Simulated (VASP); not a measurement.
Input:

```yaml
crystal:
  lattice:
    - [0.00000, 2.02187, 2.02187]
    - [2.02187, 0.00000, 2.02187]
    - [2.02187, 2.02187, 0.00000]
  atoms:
    - { symbol: Li, position: [0.00000, 0.00000, 0.00000] }
    - { symbol: F, position: [0.50000, 0.50000, 0.50000] }
```

Calculation: PBEsol GGA, VASP's PBE PAW potentials (set 64) (plane waves; VASP). Numerical set-up: 520 eV cut-off, 11×11×11 Γ-centred mesh, Gaussian smearing of 0.050 eV, potentials Li_sv F.

### Question
The job: LiF (rock salt), 2 atoms, PBEsol, static run, 520 eV, 11×11×11 Γ-centred mesh. Roughly how much core time does it take on a busy server core?

### Answer
About 10 core-seconds (one run on a shared machine, a rough figure). It had 56 irreducible k-points, 9 bands, up to 459 plane waves and 12 electronic steps.

The compound is LiF in the rock salt structure. This cell is one point of a volume scan, at 1.03 of the reference volume.
